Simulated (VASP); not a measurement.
# EuO (space group Fm-3m): computed properties

The numbers are results of r2SCAN+rVV10, VASP's PBE PAW potentials (set 64) (plane waves; VASP), not measurements.

| Item | Result |
|---|---|
| space group | Fm-3m (225) |
| cell | a = b = c = 4.9180 Å, α = β = γ = 90.00° |
| volume per atom | 14.87 Å³/atom |
| band gap (over mesh and band path) | 3.06 eV |
| smallest direct gap (over mesh and band path) | 3.06 eV |
| band-edge character without spin-orbit coupling | direct, X to X |
| band gap with spin-orbit coupling | 2.92 eV |
| density | 9.38 g/cm³ |
| mean ε∞ (independent particles) | 3.99 |

Space group Fm-3m (No. 225); a = 4.9180 Å, b = 4.9180 Å, c = 4.9180 Å, α = 90.00°, β = 90.00°, γ = 90.00°

```csv
atom,site,symmetry,x,y,z
Eu,4a,m-3m,0.0000,0.0000,0.0000
O,4b,m-3m,0.5000,0.5000,0.5000
```
(The calculation used a cell of 2 atoms; values per cell refer to that cell.)

The 4f electrons are frozen in the core of the lanthanide potential, so 4f levels, which can set the real gap, and their magnetism are missing.

The structure comes from a measured EuO entry (Fm-3m) of the Crystallography Open Database, whose conditions weren't checked. It was relaxed first, which changed the volume by -13 %. Symmetry was kept, so distortions that lower it aren't found.
